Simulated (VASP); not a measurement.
Calculation: revPBE GGA, VASP's PBE PAW potentials (set 64) (plane waves; VASP).

VASP input:

INCAR:
```
! general
SYSTEM  = Tb
PREC    = Accurate
ENCUT   = 520
LREAL   = .FALSE.
LASPH   = .TRUE.

! electronic loop
EDIFF   = 1E-7
NELM    = 100
ALGO    = Normal
LMAXMIX = 6

! smearing
ISMEAR  = 1
SIGMA   = 0.1

! functional
GGA     = RE

! ions
IBRION  = 2
NSW     = 30
ISIF    = 4
EDIFFG  = -0.01

! output
LWAVE   = .FALSE.
LCHARG  = .FALSE.
```

File KPOINTS:
```
Automatic
0
G
 11 11 7
```

POSCAR:
```
Tb
1
    1.8267072420    -3.1639492705     0.0000000000
    1.8267072420     3.1639492705     0.0000000000
    0.0000000000     0.0000000000     5.6321098093
Tb
2
Direct
  0.3333330000   0.6666670000   0.2500000000
  0.6666670000   0.3333330000   0.7500000000
```

POTCAR, in this order: Tb_3 (PBE.64 set). Program: vasp_std.

The resulting files:

OSZICAR:
```
       N       E                     dE             d eps       ncg     rms          rms(c)
DAV:   1     0.420222856881E+02    0.42022E+02   -0.89437E+03  1664   0.123E+03
DAV:   2    -0.618748507475E+01   -0.48210E+02   -0.47180E+02  1729   0.254E+02
DAV:   3    -0.846418733571E+01   -0.22767E+01   -0.20992E+01  2291   0.319E+01
DAV:   4    -0.851851376156E+01   -0.54326E-01   -0.54012E-01  1929   0.485E+00
DAV:   5    -0.852002954600E+01   -0.15158E-02   -0.15149E-02  2434   0.673E-01    0.236E+01
DAV:   6    -0.852462018851E+01   -0.45906E-02   -0.22150E-02  2042   0.130E+00    0.141E+01
DAV:   7    -0.853558678139E+01   -0.10967E-01   -0.41248E-02  1992   0.179E+00    0.217E-01
DAV:   8    -0.853537355247E+01    0.21323E-03   -0.21023E-03  1994   0.373E-01    0.638E-02
DAV:   9    -0.853539038926E+01   -0.16837E-04   -0.22187E-04  2054   0.118E-01    0.359E-02
DAV:  10    -0.853538295058E+01    0.74387E-05   -0.31347E-05  1984   0.411E-02    0.407E-02
DAV:  11    -0.853538510753E+01   -0.21570E-05   -0.43978E-06  1979   0.167E-02    0.204E-03
DAV:  12    -0.853538531699E+01   -0.20946E-06   -0.22122E-07  1779   0.409E-03    0.400E-03
DAV:  13    -0.853538516960E+01    0.14739E-06   -0.53393E-08  1172   0.184E-03    0.525E-04
DAV:  14    -0.853538515310E+01    0.16500E-07   -0.86425E-09  1127   0.791E-04
   1 F= -.85353852E+01 E0= -.85343346E+01  d E =-.853539E+01
       N       E                     dE             d eps       ncg     rms          rms(c)
DAV:   1    -0.854427396751E+01   -0.88888E-02   -0.33013E-01  1674   0.424E+00    0.378E-01
DAV:   2    -0.854013692967E+01    0.41370E-02   -0.54855E-03  2014   0.630E-01    0.232E-01
DAV:   3    -0.853823703209E+01    0.18999E-02   -0.25004E-03  2022   0.393E-01    0.986E-02
DAV:   4    -0.853825513897E+01   -0.18107E-04   -0.37519E-04  2112   0.144E-01    0.539E-02
DAV:   5    -0.853825714454E+01   -0.20056E-05   -0.87163E-06  2133   0.235E-02    0.943E-03
DAV:   6    -0.853825687273E+01    0.27181E-06   -0.94816E-07  2354   0.740E-03    0.264E-03
DAV:   7    -0.853825681787E+01    0.54863E-07   -0.77205E-08  1057   0.258E-03
   2 F= -.85382568E+01 E0= -.85378047E+01  d E =-.287166E-02
       N       E                     dE             d eps       ncg     rms          rms(c)
DAV:   1    -0.854215299202E+01   -0.38961E-02   -0.17516E-01  1674   0.309E+00    0.276E-01
DAV:   2    -0.853991596886E+01    0.22370E-02   -0.29268E-03  1974   0.461E-01    0.164E-01
DAV:   3    -0.853889284994E+01    0.10231E-02   -0.13406E-03  2027   0.289E-01    0.716E-02
DAV:   4    -0.853890233899E+01   -0.94891E-05   -0.20357E-04  2077   0.106E-01    0.393E-02
DAV:   5    -0.853890325483E+01   -0.91584E-06   -0.47130E-06  2172   0.172E-02    0.755E-03
DAV:   6    -0.853890305319E+01    0.20164E-06   -0.58778E-07  2325   0.586E-03    0.189E-03
DAV:   7    -0.853890302136E+01    0.31827E-07   -0.47521E-08   982   0.196E-03
   3 F= -.85389030E+01 E0= -.85387528E+01  d E =-.351787E-02
```

**OUTCAR**
```
------------------------ aborting loop because EDIFF is reached ----------------------------------------
  FORCE on cell =-STRESS in cart. coord.  units (eV):
  Direction    XX          YY          ZZ          XY          YZ          ZX
  --------------------------------------------------------------------------------------
  Total        0.4178708      0.4178707      0.4201850     -0.0000000     -0.0000000      0.0000000
  in kB       10.2837873     10.2837841     10.3407397     -0.0000000     -0.0000000      0.0000000
  external PRESSURE =      10.3027704 kB  Pullay stress =       0.0000000 kB
  volume of cell :       65.10
      direct lattice vectors                 reciprocal lattice vectors
     1.814207648 -3.142299330  0.000000000     0.275602410 -0.159119151  0.000000000
     1.814207648  3.142299330 -0.000000000     0.275602410  0.159119151  0.000000000
     0.000000000  0.000000000  5.709985818     0.000000000  0.000000000  0.175131783
 POSITION                                       TOTAL-FORCE (eV/Angst)
 -----------------------------------------------------------------------------------
      1.81421      1.04744      1.42750         0.000000      0.000000      0.000000
      1.81421     -1.04744      4.28249        -0.000000     -0.000000      0.000000
 -----------------------------------------------------------------------------------
    total drift:                                0.000000      0.000111     -0.000011
  FREE ENERGIE OF THE ION-ELECTRON SYSTEM (eV)
  ---------------------------------------------------
  free  energy   TOTEN  =        -8.5389030214 eV

  energy  without entropy=       -8.5384524482  energy(sigma->0) =       -8.53875283

 reached required accuracy - stopping structural energy minimisation
```
(Selected blocks of OUTCAR.)

### CONTCAR
```
Tb
   1.00000000000000
     1.8142076479720759   -3.1422993298008439    0.0000000000000000
     1.8142076479720759    3.1422993298008439   -0.0000000000000000
     0.0000000000000000    0.0000000000000000    5.7099858178325089
  Tb
     2
Direct
     0.3333330000000032    0.6666669999999968    0.2500000000000000
     0.6666669999999968    0.3333330000000032    0.7500000000000000
```

File OUTCAR:
```
 val. band max:        3.2273450235   @ k =   0.2727   0.1818   0.4286

 cond. band min:       3.2348306732   @ k =   0.2727   0.0000   0.4286


 Fermi energy:         3.2340279340

 k-point     1 :       0.0000    0.0000    0.0000
  band No.  band energies     occupation
      1     -19.7661      2.00000
      2     -19.1800      2.00000
      3     -19.1800      2.00000
      4     -19.0707      2.00000
      5     -19.0707      2.00000
      6     -19.0302      2.00000
      7      -1.6639      2.00000
      8       1.1375      2.00000
      9       4.5339     -0.00000
     10       4.9979     -0.00000
     11       4.9979     -0.00000
     12       5.3113      0.00000
     13       5.6805      0.00000

 k-point     2 :       0.0909    0.0000    0.0000
  band No.  band energies     occupation
      1     -19.7481      2.00000
      2     -19.2174      2.00000
      3     -19.1926      2.00000
      4     -19.1103      2.00000
      5     -19.0755      2.00000
      6     -19.0387      2.00000
      7      -1.4692      2.00000
      8       1.3252      2.00000
      9       4.2847     -0.00000
     10       4.5514     -0.00000
     11       5.1838     -0.00000
     12       5.4503      0.00000
     13       5.6496      0.00000

 k-point     3 :       0.1818    0.0000    0.0000
  band No.  band energies     occupation
      1     -19.6970      2.00000
      2     -19.3180      2.00000
      3     -19.2253      2.00000
      4     -19.2133      2.00000
      5     -19.0897      2.00000
      6     -19.0642      2.00000
      7      -0.9205      2.00000
      8       1.8059      2.00000
      9       3.6984     -0.00000
     10       3.9269     -0.00000
     11       4.9914     -0.00000
     12       5.5219      0.00000
     13       5.5984      0.00000

 k-point     4 :       0.2727    0.0000    0.0000
  band No.  band energies     occupation
      1     -19.6214      2.00000
      2     -19.4499      2.00000
      3     -19.3413      2.00000
...
```

The 4f electrons are frozen in the core of the lanthanide potential, so 4f levels and their magnetism are missing. Tb is a metal: the band maximum and minimum printed in OUTCAR are just levels on either side of the Fermi energy on this k-mesh, not the edges of a gap.

The compound is Tb in the hcp structure. This cell is one point of a volume scan, at 0.97 of the reference volume. Symmetry was kept, so distortions that lower it aren't found.
